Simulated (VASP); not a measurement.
Computed with PBE GGA, VASP's PBE PAW potentials (set 64) (plane waves; VASP 6.6.1).

VASP input:

INCAR:
```
SYSTEM = Ga
PREC = Accurate
ENCUT = 400
EDIFF = 1E-6
NELM = 100
ALGO = Normal
LREAL = .FALSE.
LASPH = .TRUE.
ISMEAR = 1
SIGMA = 0.1
GGA = PE
LMAXMIX = 4
LWAVE = .FALSE.
LCHARG = .FALSE.
IBRION = 2
ISIF = 3
NSW = 60
EDIFFG = -0.02
```

KPOINTS:
```
Automatic
0
gamma
  7 7 6
0 0 0
```

File POSCAR:
```
Ga
1
    2.2898545346    -3.8655294625    -0.0000000000
    2.2898545346     3.8655294625     0.0000000000
    0.0000000000    -0.0000000000     4.5683341507
Ga
4
Direct
  0.1555918262   0.8444081738   0.9189578079
  0.3444081738   0.6555918262   0.4189578079
  0.6555918262   0.3444081738   0.5810421921
  0.8444081738   0.1555918262   0.0810421921
```

POTCAR, in this order: Ga_d (PBE.64 set). Program: vasp_std.

Output of the run:

File OSZICAR:
```
       N       E                     dE             d eps       ncg     rms          rms(c)
DAV:   1     0.327508692277E+03    0.32751E+03   -0.22814E+04  4012   0.270E+03
DAV:   2     0.249645042287E+02   -0.30254E+03   -0.29784E+03  4150   0.513E+02
DAV:   3    -0.107038184894E+02   -0.35668E+02   -0.35339E+02  4451   0.142E+02
DAV:   4    -0.116742238178E+02   -0.97041E+00   -0.95160E+00  4549   0.275E+01
DAV:   5    -0.116947438129E+02   -0.20520E-01   -0.20517E-01  4735   0.398E+00    0.242E+00
DAV:   6    -0.116217369939E+02    0.73007E-01   -0.20053E-01  4738   0.622E+00    0.134E+00
DAV:   7    -0.116085800433E+02    0.13157E-01   -0.60058E-02  5301   0.274E+00    0.303E-01
DAV:   8    -0.116077305129E+02    0.84953E-03   -0.14389E-02  4388   0.139E+00    0.486E-02
DAV:   9    -0.116078860792E+02   -0.15557E-03   -0.10446E-03  4362   0.356E-01    0.253E-02
DAV:  10    -0.116078987126E+02   -0.12633E-04   -0.23313E-04  4729   0.172E-01    0.613E-03
DAV:  11    -0.116079004026E+02   -0.16900E-05   -0.42543E-05  4518   0.809E-02    0.520E-03
DAV:  12    -0.116078998896E+02    0.51301E-06   -0.11142E-05  4677   0.397E-02    0.563E-04
DAV:  13    -0.116078999775E+02   -0.87968E-07   -0.79196E-07  2509   0.801E-03
   1 F= -.11607900E+02 E0= -.11607746E+02  d E =-.116079E+02
       N       E                     dE             d eps       ncg     rms          rms(c)
DAV:   1    -0.116296915198E+02   -0.21792E-01   -0.42690E-01  4773   0.504E+00    0.853E-01
DAV:   2    -0.116171871146E+02    0.12504E-01   -0.34618E-02  4514   0.286E+00    0.492E-01
DAV:   3    -0.116105510660E+02    0.66360E-02   -0.99085E-03  5239   0.128E+00    0.623E-02
DAV:   4    -0.116108869102E+02   -0.33584E-03   -0.41007E-03  4122   0.608E-01    0.343E-02
DAV:   5    -0.116108725350E+02    0.14375E-04   -0.30025E-04  5166   0.176E-01    0.200E-02
DAV:   6    -0.116108658240E+02    0.67110E-05   -0.50523E-05  4413   0.106E-01    0.394E-03
DAV:   7    -0.116108664915E+02   -0.66752E-06   -0.10080E-05  4556   0.352E-02    0.211E-03
DAV:   8    -0.116108663501E+02    0.14143E-06   -0.21338E-06  2307   0.193E-02
   2 F= -.11610866E+02 E0= -.11610736E+02  d E =-.296637E-02
       N       E                     dE             d eps       ncg     rms          rms(c)
DAV:   1    -0.116414439337E+02   -0.30577E-01   -0.66770E-01  4781   0.632E+00    0.107E+00
DAV:   2    -0.116219836632E+02    0.19460E-01   -0.54230E-02  4521   0.357E+00    0.617E-01
DAV:   3    -0.116115775110E+02    0.10406E-01   -0.15455E-02  5263   0.159E+00    0.775E-02
DAV:   4    -0.116121009612E+02   -0.52345E-03   -0.63825E-03  4115   0.755E-01    0.422E-02
DAV:   5    -0.116120782210E+02    0.22740E-04   -0.46095E-04  5116   0.218E-01    0.250E-02
DAV:   6    -0.116120682075E+02    0.10014E-04   -0.79251E-05  4301   0.133E-01    0.488E-03
DAV:   7    -0.116120693074E+02   -0.10999E-05   -0.15577E-05  4805   0.434E-02    0.258E-03
DAV:   8    -0.116120690734E+02    0.23395E-06   -0.32090E-06  2942   0.234E-02
   3 F= -.11612069E+02 E0= -.11611976E+02  d E =-.416910E-02
       N       E                     dE             d eps       ncg     rms          rms(c)
DAV:   1    -0.116348720393E+02   -0.22803E-01   -0.45633E-01  4739   0.486E+00    0.936E-01
DAV:   2    -0.116212828538E+02    0.13589E-01   -0.24973E-02  4234   0.269E+00    0.568E-01
DAV:   3    -0.116130200070E+02    0.82628E-02   -0.10618E-02  4674   0.167E+00    0.344E-02
DAV:   4    -0.116135213509E+02   -0.50134E-03   -0.53553E-03  4129   0.779E-01    0.321E-02
DAV:   5    -0.116135205617E+02    0.78924E-06   -0.21445E-04  6172   0.132E-01    0.178E-02
DAV:   6    -0.116135203960E+02    0.16567E-06   -0.81646E-06  3250   0.703E-02
   4 F= -.11613520E+02 E0= -.11613434E+02  d E =-.145132E-02
       N       E                     dE             d eps       ncg     rms          rms(c)
DAV:   1    -0.116140677226E+02   -0.54716E-03   -0.11154E-02  4777   0.763E-01    0.147E-01
DAV:   2    -0.116137367196E+02    0.33100E-03   -0.62968E-04  4220   0.439E-01    0.890E-02
DAV:   3    -0.116135345639E+02    0.20216E-03   -0.25847E-04  4764   0.264E-01    0.535E-03
DAV:   4    -0.116135468841E+02   -0.12320E-04   -0.13105E-04  4094   0.121E-01    0.509E-03
DAV:   5    -0.116135468269E+02    0.57164E-07   -0.50033E-06  4419   0.210E-02
   5 F= -.11613547E+02 E0= -.11613468E+02  d E =-.147775E-02
       N       E                     dE             d eps       ncg     rms          rms(c)
DAV:   1    -0.116201908785E+02   -0.66440E-02   -0.15788E-01  4889   0.364E+00    0.493E-01
DAV:   2    -0.116158644572E+02    0.43264E-02   -0.17210E-02  4612   0.190E+00    0.256E-01
DAV:   3    -0.116140765743E+02    0.17879E-02   -0.30047E-03  5900   0.598E-01    0.540E-02
DAV:   4    -0.116140679293E+02    0.86450E-05   -0.89845E-04  4038   0.265E-01    0.184E-02
DAV:   5    -0.116140589882E+02    0.89411E-05   -0.56117E-05  5104   0.617E-02    0.470E-03
DAV:   6    -0.116140590300E+02   -0.41833E-07   -0.56610E-06  3703   0.191E-02
   6 F= -.11614059E+02 E0= -.11613970E+02  d E =-.512203E-03
```

File OUTCAR:
```
------------------------ aborting loop because EDIFF is reached ----------------------------------------
  FORCE on cell =-STRESS in cart. coord.  units (eV):
  Direction    XX          YY          ZZ          XY          YZ          ZX
  --------------------------------------------------------------------------------------
  Total       -0.0123242     -0.0129113     -0.0074721      0.0000000      0.0000000      0.0000000
  in kB       -0.2450463     -0.2567200     -0.1485697      0.0000000      0.0000000      0.0000000
  external PRESSURE =      -0.2167787 kB  Pullay stress =       0.0000000 kB
  volume of cell :       80.58
      direct lattice vectors                 reciprocal lattice vectors
     2.252803180 -3.873543479  0.000000000     0.221945709 -0.129080776 -0.000000000
     2.252803180  3.873543479 -0.000000000     0.221945709  0.129080776  0.000000000
     0.000000000 -0.000000000  4.616992387     0.000000000  0.000000000  0.216591217
 POSITION                                       TOTAL-FORCE (eV/Angst)
 -----------------------------------------------------------------------------------
      2.25280      2.66731      4.23932         0.000000     -0.001033     -0.006303
      2.25280      1.20624      1.93083         0.000000      0.001033     -0.006303
      2.25280     -1.20624      2.68617         0.000000     -0.001033      0.006303
      2.25280     -2.66731      0.37767         0.000000      0.001033      0.006303
 -----------------------------------------------------------------------------------
    total drift:                                0.000000      0.000000     -0.000000
  FREE ENERGIE OF THE ION-ELECTRON SYSTEM (eV)
  ---------------------------------------------------
  free  energy   TOTEN  =       -11.6140590300 eV

  energy  without entropy=      -11.6137905678  energy(sigma->0) =      -11.61396954

 reached required accuracy - stopping structural energy minimisation
```
(Selected blocks of OUTCAR.)

CONTCAR:
```
Ga
   1.00000000000000
     2.2528031802182737   -3.8735434788376333    0.0000000000000000
     2.2528031802182737    3.8735434788376333   -0.0000000000000000
     0.0000000000000000   -0.0000000000000000    4.6169923865419609
  Ga
     4
Direct
     0.1557018481976312    0.8442981518023688    0.9181997468806996
     0.3442981518023688    0.6557018481976312    0.4181997468806995
     0.6557018481976312    0.3442981518023688    0.5818002531193004
     0.8442981518023688    0.1557018481976312    0.0818002531193005
```

The compound is Ga in the alpha structure. This run relaxes it. Symmetry was kept, so distortions that lower it aren't found. The start is the result of an earlier pass.
